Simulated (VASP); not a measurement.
# GdPd3 with r2SCAN + rVV10 + U: from relaxation to properties, part 5 of 23

Aim: relax GdPd3 with r2SCAN + rVV10 + U, compute its properties on that cell and hold them against experiment. The start is a cell from a database of measured crystal structures.

VASP 6.6.1, plane waves and PAW; the level of theory is named at each step.

So far. Step 2 (Magnetic order: ferromagnetic): The run ends ferromagnetic with a largest moment of 6.89 μB, and the mesh shows no gap. Step 3 (Magnetic order: antiferromagnetic, q = (0, 0, 1/2)): The energy lies +4.6 meV an atom from the first pattern. The run ends antiferromagnetic with a largest moment of 6.86 μB, and the mesh shows no gap.

The database entry behind the starting cell differs from later determinations by our own check (about 0.3 % short), so it need not match the best structure at ambient conditions.

## (4) Magnetic order: antiferromagnetic, q = (1/2, 1/2, 1/2)

Level of this step: r2SCAN with rVV10, DFT+U (Gd f 5 eV), spin-polarised from an antiferromagnetic start; plane waves and PAW (Gd, Pd) (VASP).

Next, a pattern with opposite moments, which needs a doubled cell; q is given in the reciprocal vectors of the primitive cell.

The input, INCAR:

```
SYSTEM = GdPd3
PREC = Accurate
ENCUT = 450
EDIFF = 1E-06
NELM = 150
ISMEAR = 1
SIGMA = 0.2
LREAL = .FALSE.
ALGO = Normal
METAGGA = R2SCAN
LUSE_VDW = .TRUE.
IVDW_NL = 2
BPARAM = 11.95
CPARAM = 0.0093
LASPH = .TRUE.
NBANDS = 63
ISPIN = 2
MAGMOM = 7 -7 0 0 0 0 0 0
LDAU = .TRUE.
LDAUTYPE = 2
LDAUL = 3 -1
LDAUU = 5 0
LDAUJ = 0 0
LDAUPRINT = 1
LMAXMIX = 6
AMIX = 0.2
BMIX = 1E-04
AMIX_MAG = 0.8
BMIX_MAG = 1E-04
LORBIT = 11
LWAVE = .FALSE.
LCHARG = .FALSE.
KPAR = 8
ISIF = 2
```

The input, POSCAR:

```
GdPd3
1.0
    8.1600000000      0.0000000000      0.0000000000
    4.0800000000      4.0800000000      0.0000000000
    4.0800000000      0.0000000000      4.0800000000
Gd Pd
2 6
Direct
    0.0000000000      0.0000000000      0.0000000000
    0.5000000000      0.0000000000      0.0000000000
    0.5000000000      0.5000000000      0.5000000000
    0.0000000000      0.5000000000      0.5000000000
    0.0000000000      0.0000000000      0.5000000000
    0.5000000000      0.0000000000      0.5000000000
    0.0000000000      0.5000000000      0.0000000000
    0.5000000000      0.5000000000      0.0000000000
```

The input, KPOINTS:

```
Automatic mesh
0
Gamma
6 6 6
0 0 0
```

PAW data sets: Gd and Pd (PBE family, release 64).

Command:

```
> mpirun -np 8 vasp_std
```

Output:

```text
[... set-up lines as in an earlier step ...]
 entering main loop
       N       E                     dE             d eps       ncg     rms          rms(c)
Total rVV10 correction in eV:      2.6545601   121.6071383
Total rVV10 correction in eV:      2.6545601   121.6071383
Total rVV10 correction in eV:      2.6545601   121.6071383
Total rVV10 correction in eV:      2.6545601   121.6071383
Total rVV10 correction in eV:      2.6545601   121.6071383
Total rVV10 correction in eV:      2.6545601   121.6071383
Total rVV10 correction in eV:      2.6545601   121.6071383
Total rVV10 correction in eV:      2.6545601   121.6071383
DAV:   1     0.625160923263E+03    0.62516E+03   -0.35368E+04  6679   0.668E+03
DAV:   2    -0.867494307808E+02   -0.71191E+03   -0.64137E+03  7431   0.913E+02
DAV:   3    -0.225012257774E+03   -0.13826E+03   -0.12902E+03  6722   0.251E+02
DAV:   4    -0.241118610826E+03   -0.16106E+02   -0.15880E+02  8019   0.752E+01
DAV:   5    -0.243944338538E+03   -0.28257E+01   -0.28148E+01  7984   0.264E+01    0.885E+01
Total rVV10 correction in eV:      2.5715044   121.6071377
Total rVV10 correction in eV:      2.5715044   121.6071377
Total rVV10 correction in eV:      2.5715044   121.6071377
Total rVV10 correction in eV:      2.5715044   121.6071377
Total rVV10 correction in eV:      2.5715044   121.6071377
Total rVV10 correction in eV:      2.5715044   121.6071377
Total rVV10 correction in eV:      2.5715044   121.6071377
Total rVV10 correction in eV:      2.5715044   121.6071377
DAV:   6    -0.221603883150E+03    0.22340E+02   -0.45212E+01  6270   0.283E+02    0.784E+01
Total rVV10 correction in eV:      2.5691889   121.6071376
Total rVV10 correction in eV:      2.5691889   121.6071376
Total rVV10 correction in eV:      2.5691889   121.6071376
Total rVV10 correction in eV:      2.5691889   121.6071376
Total rVV10 correction in eV:      2.5691889   121.6071376
Total rVV10 correction in eV:      2.5691889   121.6071376
Total rVV10 correction in eV:      2.5691889   121.6071376
Total rVV10 correction in eV:      2.5691889   121.6071376
DAV:   7    -0.223304276892E+03   -0.17004E+01   -0.96160E+00  7992   0.575E+01    0.641E+01
Total rVV10 correction in eV:      2.5733720   121.6080391
Total rVV10 correction in eV:      2.5733720   121.6080391
Total rVV10 correction in eV:      2.5733720   121.6080391
Total rVV10 correction in eV:      2.5733720   121.6080391
Total rVV10 correction in eV:      2.5733720   121.6080391
Total rVV10 correction in eV:      2.5733720   121.6080391
Total rVV10 correction in eV:      2.5733720   121.6080391
Total rVV10 correction in eV:      2.5733720   121.6080391
DAV:   8    -0.223477136480E+03   -0.17286E+00   -0.32206E+00  7464   0.382E+01    0.430E+01
Total rVV10 correction in eV:      2.5592850   121.6080110
Total rVV10 correction in eV:      2.5592850   121.6080110
Total rVV10 correction in eV:      2.5592850   121.6080110
Total rVV10 correction in eV:      2.5592850   121.6080110
Total rVV10 correction in eV:      2.5592850   121.6080110
Total rVV10 correction in eV:      2.5592850   121.6080110
Total rVV10 correction in eV:      2.5592850   121.6080110
Total rVV10 correction in eV:      2.5592850   121.6080110
DAV:   9    -0.223447585708E+03    0.29551E-01   -0.13010E+00  7817   0.699E+00    0.328E+01
Total rVV10 correction in eV:      2.5517569   121.6071376
Total rVV10 correction in eV:      2.5517569   121.6071376
Total rVV10 correction in eV:      2.5517569   121.6071376
Total rVV10 correction in eV:      2.5517569   121.6071376
Total rVV10 correction in eV:      2.5517569   121.6071376
Total rVV10 correction in eV:      2.5517569   121.6071376
Total rVV10 correction in eV:      2.5517569   121.6071376
Total rVV10 correction in eV:      2.5517569   121.6071376
DAV:  10    -0.223470393634E+03   -0.22808E-01   -0.33745E-01  7433   0.771E+00    0.175E+01
Total rVV10 correction in eV:      2.5470270   121.6071376
Total rVV10 correction in eV:      2.5470270   121.6071376
Total rVV10 correction in eV:      2.5470270   121.6071376
Total rVV10 correction in eV:      2.5470270   121.6071376
Total rVV10 correction in eV:      2.5470270   121.6071376
Total rVV10 correction in eV:      2.5470270   121.6071376
Total rVV10 correction in eV:      2.5470270   121.6071376
Total rVV10 correction in eV:      2.5470270   121.6071376
DAV:  11    -0.223490952148E+03   -0.20559E-01   -0.10231E-01  7816   0.266E+00    0.174E+01
Total rVV10 correction in eV:      2.5503846   121.6071376
Total rVV10 correction in eV:      2.5503846   121.6071376
Total rVV10 correction in eV:      2.5503846   121.6071376
Total rVV10 correction in eV:      2.5503846   121.6071376
Total rVV10 correction in eV:      2.5503846   121.6071376
Total rVV10 correction in eV:      2.5503846   121.6071376
Total rVV10 correction in eV:      2.5503846   121.6071376
Total rVV10 correction in eV:      2.5503846   121.6071376
DAV:  12    -0.223506947118E+03   -0.15995E-01   -0.34048E-02  6978   0.202E+00    0.100E+01
Total rVV10 correction in eV:      2.5508960   121.6071376
Total rVV10 correction in eV:      2.5508960   121.6071376
Total rVV10 correction in eV:      2.5508960   121.6071376
Total rVV10 correction in eV:      2.5508960   121.6071376
Total rVV10 correction in eV:      2.5508960   121.6071376
Total rVV10 correction in eV:      2.5508960   121.6071376
Total rVV10 correction in eV:      2.5508960   121.6071376
Total rVV10 correction in eV:      2.5508960   121.6071376
DAV:  13    -0.223510075337E+03   -0.31282E-02   -0.20045E-02  8041   0.134E+00    0.782E+00
Total rVV10 correction in eV:      2.5501156   121.6071376
Total rVV10 correction in eV:      2.5501156   121.6071376
Total rVV10 correction in eV:      2.5501156   121.6071376
Total rVV10 correction in eV:      2.5501156   121.6071376
Total rVV10 correction in eV:      2.5501156   121.6071376
Total rVV10 correction in eV:      2.5501156   121.6071376
Total rVV10 correction in eV:      2.5501156   121.6071376
Total rVV10 correction in eV:      2.5501156   121.6071376
DAV:  14    -0.223509338818E+03    0.73652E-03   -0.27764E-03  7200   0.901E-01    0.370E+00
Total rVV10 correction in eV:      2.5497095   121.6071376
Total rVV10 correction in eV:      2.5497095   121.6071376
Total rVV10 correction in eV:      2.5497095   121.6071376
Total rVV10 correction in eV:      2.5497095   121.6071376
Total rVV10 correction in eV:      2.5497095   121.6071376
Total rVV10 correction in eV:      2.5497095   121.6071376
Total rVV10 correction in eV:      2.5497095   121.6071376
Total rVV10 correction in eV:      2.5497095   121.6071376
DAV:  15    -0.223509446486E+03   -0.10767E-03   -0.10558E-03  7832   0.539E-01    0.165E+00
Total rVV10 correction in eV:      2.5494351   121.6071376
Total rVV10 correction in eV:      2.5494351   121.6071376
Total rVV10 correction in eV:      2.5494351   121.6071376
Total rVV10 correction in eV:      2.5494351   121.6071376
Total rVV10 correction in eV:      2.5494351   121.6071376
Total rVV10 correction in eV:      2.5494351   121.6071376
Total rVV10 correction in eV:      2.5494351   121.6071376
Total rVV10 correction in eV:      2.5494351   121.6071376
DAV:  16    -0.223509573640E+03   -0.12715E-03   -0.48766E-04  7656   0.284E-01    0.221E-01
Total rVV10 correction in eV:      2.5493863   121.6071376
Total rVV10 correction in eV:      2.5493863   121.6071376
Total rVV10 correction in eV:      2.5493863   121.6071376
Total rVV10 correction in eV:      2.5493863   121.6071376
Total rVV10 correction in eV:      2.5493863   121.6071376
Total rVV10 correction in eV:      2.5493863   121.6071376
Total rVV10 correction in eV:      2.5493863   121.6071376
Total rVV10 correction in eV:      2.5493863   121.6071376
DAV:  17    -0.223509587981E+03   -0.14341E-04   -0.26779E-04  6736   0.584E-02    0.243E-01
Total rVV10 correction in eV:      2.5493942   121.6071376
Total rVV10 correction in eV:      2.5493942   121.6071376
Total rVV10 correction in eV:      2.5493942   121.6071376
Total rVV10 correction in eV:      2.5493942   121.6071376
Total rVV10 correction in eV:      2.5493942   121.6071376
Total rVV10 correction in eV:      2.5493942   121.6071376
Total rVV10 correction in eV:      2.5493942   121.6071376
Total rVV10 correction in eV:      2.5493942   121.6071376
DAV:  18    -0.223509590216E+03   -0.22350E-05   -0.36212E-05  7466   0.463E-02    0.131E-01
Total rVV10 correction in eV:      2.5493871   121.6071376
Total rVV10 correction in eV:      2.5493871   121.6071376
Total rVV10 correction in eV:      2.5493871   121.6071376
Total rVV10 correction in eV:      2.5493871   121.6071376
Total rVV10 correction in eV:      2.5493871   121.6071376
Total rVV10 correction in eV:      2.5493871   121.6071376
Total rVV10 correction in eV:      2.5493871   121.6071376
Total rVV10 correction in eV:      2.5493871   121.6071376
DAV:  19    -0.223509590707E+03   -0.49099E-06   -0.96683E-07  3675   0.162E-02
Total rVV10 correction in eV:      2.5494033   121.6071376
Total rVV10 correction in eV:      2.5494033   121.6071376
Total rVV10 correction in eV:      2.5494033   121.6071376
Total rVV10 correction in eV:      2.5494033   121.6071376
Total rVV10 correction in eV:      2.5494033   121.6071376
Total rVV10 correction in eV:      2.5494033   121.6071376
Total rVV10 correction in eV:      2.5494033   121.6071376
Total rVV10 correction in eV:      2.5494033   121.6071376
Total rVV10 correction in eV:      2.5493860   121.6071376
Total rVV10 correction in eV:      2.5493860   121.6071376
Total rVV10 correction in eV:      2.5493860   121.6071376
Total rVV10 correction in eV:      2.5493860   121.6071376
Total rVV10 correction in eV:      2.5493860   121.6071376
Total rVV10 correction in eV:      2.5493860   121.6071376
Total rVV10 correction in eV:      2.5493860   121.6071376
Total rVV10 correction in eV:      2.5493860   121.6071376
   1 F= -.22350959E+03 E0= -.22350847E+03  d E =-.336387E-02  mag=     0.0000
```

The job ended after 4.2 min (8 MPI ranks of Intel Xeon 6975P-C (Granite Rapids), shared host; peak memory 6.6 GiB).

(Continued in part 6 of 23.)

[Lines on the potential files, build, host, timing and source positions are cut from VASP's logs without a mark.]

[Logs are printed without paths, hosts, clocks, repeated set-up lines and the standing remarks that a program may print on its own settings, such as how far it seeks lower states.]

[Hosts, paths, dates, database ids (printed as entryN), source tags and the programs' standing remarks are cut or masked in the printed files.]

[A measured line is paired with the nearest computed mode of its activity, which favours agreement.]

[In band tables of VASP the shares of atoms and orbitals are scaled to a sum of 1 inside the atoms' spheres.]
